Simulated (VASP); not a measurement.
A convergence study with VASP on Sr (fcc): one setting is varied, all else stays as given below, so the limit is that of these other settings. The cell's lengths are 1 % over those of the tabulated start, so it is off equilibrium.

```yaml
crystal:
  lattice:
    - [0.00000, 3.07040, 3.07040]
    - [3.07040, 0.00000, 3.07040]
    - [3.07040, 3.07040, 0.00000]
  atoms:
    - { symbol: Sr, position: [0.00000, 0.00000, 0.00000] }
```

Computed with PBE GGA, VASP's PBE PAW potentials (set 64) (plane waves; VASP 6.6.1). The tightest run used: 1000 eV cut-off, 12×12×12 Γ-centred mesh, first-order Methfessel-Paxton smearing of 0.10 eV, potentials Sr_sv.

Task: The settings run are ENCUT = 150; ENCUT = 200; ENCUT = 250; ENCUT = 300; ENCUT = 350; ENCUT = 400; ENCUT = 450; ENCUT = 500; ENCUT = 550; ENCUT = 600; ENCUT = 650; ENCUT = 700; ENCUT = 750; ENCUT = 800; ENCUT = 850; ENCUT = 1000. From which on does the energy per atom stay within 0.01 eV/atom of the tightest run?

Result: From ENCUT = 200 on: it is off by 0.0066 there and by no more than 0.01 in any finer run, while ENCUT = 150 is off by 0.1603.
```
setting       E (eV/atom)  pressure (GPa)  plane waves  difference judged (eV/atom)
------------  -----------  --------------  -----------  ---------------------------
ENCUT = 150       -1.7896           -6.56          259                       0.1603
ENCUT = 200       -1.6360           -1.01          388                       0.0066
ENCUT = 250       -1.6301           -0.82          533                       0.0007
ENCUT = 300       -1.6301           -0.69          701                       0.0008
ENCUT = 350       -1.6287           -0.62          883                       0.0006
ENCUT = 400       -1.6284           -0.63         1067                       0.0009
ENCUT = 450       -1.6289           -0.63         1283                       0.0004
ENCUT = 500       -1.6293           -0.61         1484                       0.0001
ENCUT = 550       -1.6293           -0.60         1717                       0.0000
ENCUT = 600       -1.6293           -0.60         1964                       0.0000
ENCUT = 650       -1.6293           -0.60         2200                       0.0000
ENCUT = 700       -1.6294           -0.60         2468                       0.0000
ENCUT = 750       -1.6294           -0.60         2733                       0.0001
ENCUT = 800       -1.6294           -0.60         2996                       0.0001
ENCUT = 850       -1.6294           -0.60         3287                       0.0001
ENCUT = 1000      -1.6293           -0.60         4184                       0.0000
```

Left out are rungs that failed or repeat a setting and relaxations that didn't move; long series are thinned to 24 rows.

The compound is Sr in the fcc structure. The cell was not relaxed at this level.
